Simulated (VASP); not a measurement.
Output of a VASP run:

**OUTCAR**
```
 ion  position               nearest neighbor table
   1  0.761  0.761  0.761-   2 1.98   2 1.98   2 1.98   2 2.07   2 2.07   2 2.07
   2  0.250  0.250  0.250-   1 1.98   1 1.98   1 1.98   1 2.07   1 2.07   1 2.07
  LATTYP: Found a face centered cubic cell.
 ALAT       =     4.0422739532
 Subroutine PRICEL returns:
 Original cell was already a primitive cell.
 Subroutine GETGRP returns: Found  6 space group operations
The static configuration has the point symmetry C_3v.
The dynamic configuration has the point symmetry C_3v.
The overall configuration has the point symmetry C_3v.
 Subroutine INISYM returns: Found  6 space group operations
 Subroutine IBZKPT returns following result:
 Found    288 irreducible k-points:

 Following reciprocal coordinates:
            Coordinates               Weight
  0.000000  0.000000  0.000000      1.000000
  0.071429 -0.000000 -0.000000      6.000000
  0.071429  0.071429  0.071429      2.000000
  0.142857 -0.000000  0.000000      6.000000
  0.142857  0.142857  0.142857      2.000000
  0.214286 -0.000000 -0.000000      6.000000
  0.214286  0.214286  0.214286      2.000000
  0.285714 -0.000000  0.000000      6.000000
  0.285714  0.285714  0.285714      2.000000
  0.357143 -0.000000 -0.000000      6.000000
  0.357143  0.357143  0.357143      2.000000
  0.428571 -0.000000 -0.000000      6.000000
  0.428571  0.428571  0.428571      2.000000
  0.500000 -0.000000 -0.000000      3.000000
  0.500000  0.500000  0.500000      1.000000
  0.071429  0.071429  0.000000      6.000000
  0.142857  0.071429  0.000000     12.000000
  0.071429  0.071429 -0.071429      6.000000
  0.142857  0.071429  0.142857      6.000000
  0.214286  0.071429  0.000000     12.000000
  0.071429  0.071429 -0.142857      6.000000
  0.214286  0.142857  0.214286      6.000000
  0.285714  0.071429  0.000000     12.000000
  0.071429  0.071429 -0.214286      6.000000
  0.285714  0.214286  0.285714      6.000000
  0.357143  0.071429 -0.000000     12.000000
  0.071429  0.071429 -0.285714      6.000000
  0.357143  0.285714  0.357143      6.000000
  0.428571  0.071429 -0.000000     12.000000
  0.071429  0.071429 -0.357143      6.000000
  0.428571  0.357143  0.428571      6.000000
  0.500000  0.071429 -0.000000     12.000000
  0.071429  0.071429 -0.428571      6.000000
  0.500000  0.428571  0.500000      6.000000
 -0.428571  0.071429 -0.000000     12.000000
  0.071429  0.071429  0.500000      6.000000
 -0.428571  0.500000 -0.428571      6.000000
 -0.357143  0.071429  0.000000     12.000000
  0.071429  0.071429  0.428571      6.000000
 -0.357143 -0.428571 -0.357143      6.000000
   k-points           NKPTS =    288   k-points in BZ     NKDIM =    288   number of bands    NBANDS=     14
   number of dos      NEDOS =    301   number of ions     NIONS =      2
   total plane-waves  NPLWV =  13824
   dimension x,y,z NGX =    24 NGY =   24 NGZ =   24
   dimension x,y,z NGXF=    48 NGYF=   48 NGZF=   48
   ions per type =               1   1
   PREC   = accura    normal or accurate (medium, high low for compatibility)
   ISTART =      0    job   : 0-new  1-cont  2-samecut
   ICHARG =      2    charge: 1-file 2-atom 10-const
   ISPIN  =      2    spin polarized calculation?
   LNONCOLLINEAR =      F non collinear calculations
   LSORBIT =      F    spin-orbit coupling
   INIWAV =      1    electr: 0-lowe 1-rand  2-diag
   ENCUT  =  600.0 eV  44.10 Ry    6.64 a.u.   5.71  5.71  5.71*2*pi/ulx,y,z
   NELM   =    100;   NELMIN=  2; NELMDL= -5     # of ELM steps
   EDIFF  = 0.1E-06   stopping-criterion for ELM
   LREAL  =      F    real-space projection
   NLSPLINE    = F    spline interpolate recip. space projectors
   LMAXMIX     =    4 max onsite mixed and CHGCAR
   VOSKOWN=      0    Vosko Wilk Nusair interpolation
   EDIFFG = 0.1E-05   stopping-criterion for IOM
   NSW    =      0    number of steps for IOM
   NBLOCK =      1;   KBLOCK =      1    inner block; outer block
...
```

### OSZICAR
```
       N       E                     dE             d eps       ncg     rms          rms(c)
DAV:   1     0.147493921436E+03    0.14749E+03   -0.11750E+04 16158   0.181E+03
DAV:   2    -0.161469289203E+02   -0.16364E+03   -0.15552E+03 16662   0.422E+02
DAV:   3    -0.230815495052E+02   -0.69346E+01   -0.68556E+01 19014   0.964E+01
DAV:   4    -0.231449946028E+02   -0.63445E-01   -0.63407E-01 18954   0.973E+00
DAV:   5    -0.231455498689E+02   -0.55527E-03   -0.55523E-03 19104   0.901E-01    0.248E+01
DAV:   6    -0.210392349167E+02    0.21063E+01   -0.24885E+01 18734   0.830E+01    0.176E+01
DAV:   7    -0.190681551179E+02    0.19711E+01   -0.99208E+00 17762   0.528E+01    0.922E+00
DAV:   8    -0.189417799333E+02    0.12638E+00   -0.60179E-01 18312   0.118E+01    0.425E+00
DAV:   9    -0.189458148793E+02   -0.40349E-02   -0.10414E-01 21444   0.483E+00    0.144E+00
DAV:  10    -0.189371786387E+02    0.86362E-02   -0.24493E-02 17820   0.264E+00    0.610E-01
DAV:  11    -0.189355826266E+02    0.15960E-02   -0.59774E-03 22734   0.123E+00    0.190E-01
DAV:  12    -0.189356681310E+02   -0.85504E-04   -0.77211E-04 19616   0.333E-01    0.660E-02
DAV:  13    -0.189356724151E+02   -0.42842E-05   -0.36226E-05 20378   0.717E-02    0.308E-02
DAV:  14    -0.189356733183E+02   -0.90322E-06   -0.26986E-06 19340   0.182E-02    0.139E-02
DAV:  15    -0.189356734180E+02   -0.99635E-07   -0.10431E-06 18936   0.152E-02    0.475E-03
DAV:  16    -0.189356734118E+02    0.62150E-08   -0.15114E-07 12824   0.564E-03
   1 F= -.18935673E+02 E0= -.18935635E+02  d E =-.114286E-03  mag=     2.5472
```

### OUTCAR
```
------------------------ aborting loop because EDIFF is reached ----------------------------------------
  FORCE on cell =-STRESS in cart. coord.  units (eV):
  Direction    XX          YY          ZZ          XY          YZ          ZX
  --------------------------------------------------------------------------------------
  Total       -0.0544629     -0.0544629      0.0180635      0.0000000      0.0000000      0.0000000
  in kB       -5.2843343     -5.2843332      1.7526382      0.0000000      0.0000003      0.0000000
  external PRESSURE =      -2.9386764 kB  Pullay stress =       0.0000000 kB
  volume of cell :       16.51
      direct lattice vectors                 reciprocal lattice vectors
     1.429168172  0.825130832  2.333800935     0.349853859  0.201988243  0.142828494
    -1.429168172  0.825130832  2.333800935    -0.349853859  0.201988243  0.142828494
     0.000000000 -1.650260789  2.333800963     0.000000000 -0.403976481  0.142828570
 POSITION                                       TOTAL-FORCE (eV/Angst)
 -----------------------------------------------------------------------------------
      0.00000      0.00000      5.32621         0.000000     -0.000000     -0.372645
      0.00000      0.00000      1.75019         0.000000      0.000000      0.372645
 -----------------------------------------------------------------------------------
    total drift:                               -0.000000      0.000005     -0.000074
  FREE ENERGIE OF THE ION-ELECTRON SYSTEM (eV)
  ---------------------------------------------------
  free  energy   TOTEN  =       -18.9356734118 eV

  energy  without entropy=      -18.9355591253  energy(sigma->0) =      -18.93563532

 total charge

# of ion       s       p       d       tot
------------------------------------------
    1        0.316   6.386   5.163  11.866
    2        1.230   2.478   0.000   3.708
--------------------------------------------------
tot          1.546   8.864   5.163  15.573

 magnetization (x)

# of ion       s       p       d       tot
------------------------------------------
    1        0.024   0.017   2.419   2.460
    2        0.002   0.036   0.000   0.038
--------------------------------------------------
tot          0.026   0.053   2.419   2.498
```
(Selected blocks of OUTCAR.)

File POSCAR:
```
MnN
1
    1.4291681717     0.8251308320     2.3338009348
   -1.4291681717     0.8251308320     2.3338009348
    0.0000000000    -1.6502607889     2.3338009630
Mn N
1 1
Direct
  0.7607344315   0.7607344315   0.7607344371
  0.2499777055   0.2499777055   0.2499777056
```

Q: Write an INCAR and KPOINTS that could have produced this output.

A: Several could match; the one computed here: the input of the run itself, PBEsol GGA, plane waves, VASP's PBE PAW potentials (set 64).

### KPOINTS
```
K-points
0
Gamma
 14 14 14
0 0 0
```

INCAR:
```
! general
SYSTEM  = MnN
PREC    = Accurate
ENCUT   = 600   ! plane-wave cut-off (eV)
LREAL   = .FALSE.
LASPH   = .TRUE.   ! aspherical one-centre terms

! electronic loop
EDIFF   = 1E-7
NELM    = 100
ALGO    = Normal
LMAXMIX = 4   ! l cut-off of mixed one-centre charges

! smearing
ISMEAR  = 1   ! Methfessel-Paxton
SIGMA   = 0.1   ! width (eV)

! functional
GGA     = PS   ! PBEsol

! spin
ISPIN   = 2   ! spin-polarised
MAGMOM  = 2.5 0.0

! ions
ISIF    = 2   ! forces and stress, cell fixed

! output
LWAVE   = .FALSE.
LCHARG  = .FALSE.
LORBIT  = 10
```

POTCAR, in this order: Mn_pv N (PBE.64 set). Program: vasp_std.

The moments were started parallel, and other spin orders were not tried in this run.

The structure was generated: MnN was put into the alpha-GeTe type (R3m), which need not be its known phase. This cell was strained or had an atom moved on purpose.
